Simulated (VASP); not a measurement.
Computed with PBEsol GGA, VASP's PBE PAW potentials (set 64) (plane waves; VASP 6.6.1).

The input files of a VASP run:

KPOINTS:
```
Automatic
0
G
5 5 3
```

**POSCAR**
```
PbI2
1.0
  2.2712606407  -3.9339389839   0.0000000000
  2.2712606407   3.9339389839   0.0000000000
  0.0000000000   0.0000000000   6.9582270136
Pb I
1 2
Cartesian
  2.2712606407   3.9339389839   0.0000000000
  2.2712606407   1.3113156173   1.8613247784
  2.2712606407  -1.3113156173   5.0969022352
```

INCAR:
```
SYSTEM = PbI2
PREC = Accurate
ENCUT = 520
EDIFF = 1E-6
NELM = 100
ALGO = Normal
LREAL = .FALSE.
LASPH = .TRUE.
ISMEAR = 0
SIGMA = 0.05
GGA = PS
LMAXMIX = 4
LWAVE = .FALSE.
LCHARG = .FALSE.
IBRION = 2
ISIF = 3
NSW = 60
EDIFFG = -0.02
```

POTCAR, in this order: Pb_d I (PBE.64 set). Program: vasp_std.

Output of the run:

OSZICAR:
```
       N       E                     dE             d eps       ncg     rms          rms(c)
DAV:   1     0.237303978368E+03    0.23730E+03   -0.12102E+04   432   0.139E+03
DAV:   2     0.116056946531E+02   -0.22570E+03   -0.21973E+03   506   0.329E+02
DAV:   3    -0.870077095299E+01   -0.20306E+02   -0.20077E+02   540   0.108E+02
DAV:   4    -0.947864598446E+01   -0.77788E+00   -0.77650E+00   594   0.255E+01
DAV:   5    -0.949506726604E+01   -0.16421E-01   -0.16419E-01   518   0.289E+00    0.375E+00
DAV:   6    -0.934118681436E+01    0.15388E+00   -0.38972E-01   540   0.483E+00    0.246E+00
DAV:   7    -0.933484005758E+01    0.63468E-02   -0.15378E-01   514   0.218E+00    0.937E-01
DAV:   8    -0.933490030796E+01   -0.60250E-04   -0.20613E-02   464   0.138E+00    0.219E-01
DAV:   9    -0.933497412118E+01   -0.73813E-04   -0.21524E-03   476   0.388E-01    0.860E-02
DAV:  10    -0.933502659644E+01   -0.52475E-04   -0.23546E-04   446   0.135E-01    0.233E-02
DAV:  11    -0.933503377815E+01   -0.71817E-05   -0.29829E-05   538   0.349E-02    0.112E-02
DAV:  12    -0.933503373690E+01    0.41252E-07   -0.69292E-06   474   0.187E-02
   1 F= -.93350337E+01 E0= -.93350337E+01  d E =-.933503E+01
       N       E                     dE             d eps       ncg     rms          rms(c)
DAV:   1    -0.933629471414E+01   -0.12609E-02   -0.38059E-02   552   0.265E+00    0.178E-01
DAV:   2    -0.933535121417E+01    0.94350E-03   -0.20186E-03   550   0.646E-01    0.699E-02
DAV:   3    -0.933514719350E+01    0.20402E-03   -0.79510E-04   554   0.371E-01    0.297E-02
DAV:   4    -0.933514548347E+01    0.17100E-05   -0.17946E-05   442   0.400E-02    0.240E-02
DAV:   5    -0.933514228936E+01    0.31941E-05   -0.83502E-06   560   0.289E-02    0.634E-03
DAV:   6    -0.933514199237E+01    0.29699E-06   -0.82171E-07   222   0.119E-02
   2 F= -.93351420E+01 E0= -.93351420E+01  d E =-.108255E-03
       N       E                     dE             d eps       ncg     rms          rms(c)
DAV:   1    -0.933575184315E+01   -0.60955E-03   -0.19335E-02   552   0.188E+00    0.127E-01
DAV:   2    -0.933527318226E+01    0.47866E-03   -0.10235E-03   550   0.459E-01    0.499E-02
DAV:   3    -0.933516936445E+01    0.10382E-03   -0.40428E-04   554   0.264E-01    0.212E-02
DAV:   4    -0.933516825858E+01    0.11059E-05   -0.91495E-06   446   0.284E-02    0.172E-02
DAV:   5    -0.933516628974E+01    0.19688E-05   -0.42118E-06   488   0.206E-02    0.429E-03
DAV:   6    -0.933516607368E+01    0.21606E-06   -0.43656E-07   222   0.833E-03
   3 F= -.93351661E+01 E0= -.93351661E+01  d E =-.132337E-03
       N       E                     dE             d eps       ncg     rms          rms(c)
DAV:   1    -0.933536174582E+01   -0.19546E-03   -0.10071E-02   448   0.836E-01    0.587E-02
DAV:   2    -0.933529578708E+01    0.65959E-04   -0.40690E-04   474   0.213E-01    0.305E-02
DAV:   3    -0.933525960632E+01    0.36181E-04   -0.76178E-05   510   0.115E-01    0.132E-02
DAV:   4    -0.933525630641E+01    0.32999E-05   -0.10198E-05   616   0.319E-02    0.504E-03
DAV:   5    -0.933525593146E+01    0.37495E-06   -0.52333E-07   222   0.113E-02
   4 F= -.93352559E+01 E0= -.93352559E+01  d E =-.898578E-04
       N       E                     dE             d eps       ncg     rms          rms(c)
DAV:   1    -0.933643042119E+01   -0.11741E-02   -0.90420E-02   444   0.251E+00    0.176E-01
DAV:   2    -0.933583554179E+01    0.59488E-03   -0.36581E-03   474   0.624E-01    0.910E-02
DAV:   3    -0.933551080884E+01    0.32473E-03   -0.67534E-04   508   0.339E-01    0.393E-02
DAV:   4    -0.933548295045E+01    0.27858E-04   -0.88151E-05   628   0.956E-02    0.149E-02
DAV:   5    -0.933548115442E+01    0.17960E-05   -0.88166E-06   592   0.342E-02    0.646E-03
DAV:   6    -0.933548142210E+01   -0.26767E-06   -0.92341E-07   240   0.807E-03
   5 F= -.93354814E+01 E0= -.93354814E+01  d E =-.315348E-03
       N       E                     dE             d eps       ncg     rms          rms(c)
DAV:   1    -0.933952587513E+01   -0.40447E-02   -0.36063E-01   444   0.502E+00    0.351E-01
DAV:   2    -0.933715958952E+01    0.23663E-02   -0.14594E-02   472   0.121E+00    0.182E-01
DAV:   3    -0.933585790695E+01    0.13017E-02   -0.26429E-03   510   0.654E-01    0.782E-02
DAV:   4    -0.933574501423E+01    0.11289E-03   -0.34061E-04   626   0.191E-01    0.297E-02
DAV:   5    -0.933573938511E+01    0.56291E-05   -0.36395E-05   612   0.685E-02    0.125E-02
DAV:   6    -0.933574053579E+01   -0.11507E-05   -0.42545E-06   430   0.157E-02    0.405E-03
DAV:   7    -0.933574090480E+01   -0.36901E-06   -0.33689E-07   258   0.680E-03
   6 F= -.93357409E+01 E0= -.93357409E+01  d E =-.574831E-03
```

### OUTCAR
```
------------------------ aborting loop because EDIFF is reached ----------------------------------------
  FORCE on cell =-STRESS in cart. coord.  units (eV):
  Direction    XX          YY          ZZ          XY          YZ          ZX
  --------------------------------------------------------------------------------------
  Total        0.0118798      0.0118798     -0.0014330      0.0000000      0.0000000     -0.0000000
  in kB        0.1517707      0.1517708     -0.0183077      0.0000000      0.0000000     -0.0000000
  external PRESSURE =       0.0950779 kB  Pullay stress =       0.0000000 kB
  volume of cell :      125.41
      direct lattice vectors                 reciprocal lattice vectors
     2.268913448 -3.929873527 -0.000000000     0.220369799 -0.127230558 -0.000000000
     2.268913448  3.929873527  0.000000000     0.220369799  0.127230558 -0.000000000
     0.000000000  0.000000000  7.032418553    -0.000000000 -0.000000000  0.142198590
  FREE ENERGIE OF THE ION-ELECTRON SYSTEM (eV)
  ---------------------------------------------------
  free  energy   TOTEN  =        -9.3357409048 eV

  energy  without entropy=       -9.3357409048  energy(sigma->0) =       -9.33574090

 reached required accuracy - stopping structural energy minimisation
```
(Selected blocks of OUTCAR.)

CONTCAR:
```
PbI2
   1.00000000000000
     2.2689134481580120   -3.9298735266728504   -0.0000000000000000
     2.2689134481580120    3.9298735266728504    0.0000000000000000
     0.0000000000000000    0.0000000000000000    7.0324185534148622
  Pb              I
     1     2
Direct
     0.0000000000000000    1.0000000000000000    0.0000000000000000
     0.3333330000000032    0.6666669999999968    0.2654387275999733
     0.6666669999999968    0.3333330000000032    0.7345612724000268
```

### OUTCAR
```
 val. band max:        2.4360737025   @ k =   0.0000   0.0000   0.3333

 cond. band min:       4.7661697097   @ k =   0.0000   0.0000   0.3333


 Fermi energy:         2.6958851528

 k-point     1 :       0.0000    0.0000    0.0000
  band No.  band energies     occupation
      1     -13.4863      2.00000
      2     -13.4863      2.00000
      3     -13.4700      2.00000
      4     -13.4620      2.00000
      5     -13.4620      2.00000
      6      -9.6988      2.00000
      7      -8.9580      2.00000
      8      -4.4049      2.00000
      9       1.3896      2.00000
     10       1.5569      2.00000
     11       1.5569      2.00000
     12       1.6534      2.00000
     13       1.6534      2.00000
     14       1.8014      2.00000
     15       4.9592      0.00000
     16       5.8792      0.00000
     17       5.8792      0.00000
     18       8.8052      0.00000

 k-point     2 :       0.2000    0.0000    0.0000
  band No.  band energies     occupation
      1     -13.5009      2.00000
      2     -13.4820      2.00000
      3     -13.4673      2.00000
      4     -13.4629      2.00000
      5     -13.4594      2.00000
      6      -9.5204      2.00000
      7      -8.8786      2.00000
      8      -4.5131      2.00000
      9       0.1449      2.00000
     10       0.7762      2.00000
     11       1.0084      2.00000
     12       1.8441      2.00000
     13       1.8674      2.00000
     14       2.3541      2.00000
     15       5.2990      0.00000
     16       5.9450      0.00000
     17       6.0868      0.00000
     18       8.5945      0.00000

 k-point     3 :       0.4000    0.0000    0.0000
  band No.  band energies     occupation
      1     -13.5261      2.00000
      2     -13.4792      2.00000
      3     -13.4708      2.00000
      4     -13.4548      2.00000
      5     -13.4509      2.00000
      6      -9.1353      2.00000
      7      -8.8010      2.00000
      8      -4.8175      2.00000
      9      -0.3999      2.00000
...
```

Without a dispersion term in the relaxation, distances and binding between the weakly bound layers, chains or molecules are unreliable, and so is what depends on them. Unless said otherwise, spin-orbit coupling is left out, though it shifts the bands of the heavy elements here.

The compound is PbI2 in the 1T layered structure. This run relaxes it. Symmetry was kept, so distortions that lower it aren't found. The start is the result of an earlier pass.
